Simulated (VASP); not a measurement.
Data:

```xyz
4
Lattice="3.8876 0.0000 0.0000 0.0000 3.8876 0.0000 0.0000 0.0000 2.9870" Properties=species:S:1:pos:R:3 pbc="T T T"
Mn     1.9438     0.0000     0.0946
Mn     0.0000     1.9438     2.8924
O      0.0000     0.0000     0.0000
O      1.9438     1.9438     0.0000
```
Starting moments (μB, in the order of the record's atoms Mn Mn O O): 3.2 3.2 0.1 0.1.

These are PBEsol GGA, VASP's PBE PAW potentials (set 64) (plane waves; VASP) values and carry that method's errors. Run with 600 eV cut-off, 8×8×10 Γ-centred mesh, first-order Methfessel-Paxton smearing of 0.10 eV, potentials Mn_pv O.

The moments were started parallel, and other spin orders were not tried in this run.

Each row applies one change to this cell, which was relaxed at other settings and keeps the small stress of the first row; at a fixed cut-off the stress holds a Pulay part, so it need not integrate to ΔE exactly. Stress is in GPa, positive when the cell is compressed.

```csv
change,ΔE (meV/atom),σxx,σyy,σzz,"largest shear component, with its sign (GPa)",largest force (eV/Å),moment (μB)
none,0.0,2.17,2.17,0.02,0.00,0.072,7.12
isotropic strain of +0.5 %,-1.0,-0.59,-0.59,-0.12,0.00,0.084,7.20
biaxial strain of +0.5 % in the yz plane,-0.7,1.75,0.08,-0.23,0.00,0.077,7.17
atom 2 (Mn) moved by 0.025 Å along z,-0.3,2.28,2.28,-0.01,0.00,0.094,7.11
```

Failed runs are left out, and for metals the shear rows, which the mesh's noise covers.

The structure was generated: MnO was put into the litharge type (P4/nmm), and the relaxed cell has flattened, with Mn within 0.1 Å of the oxygen plane, so it is no longer litharge-like. It is hypothetical: MnO's known phase is rock salt.
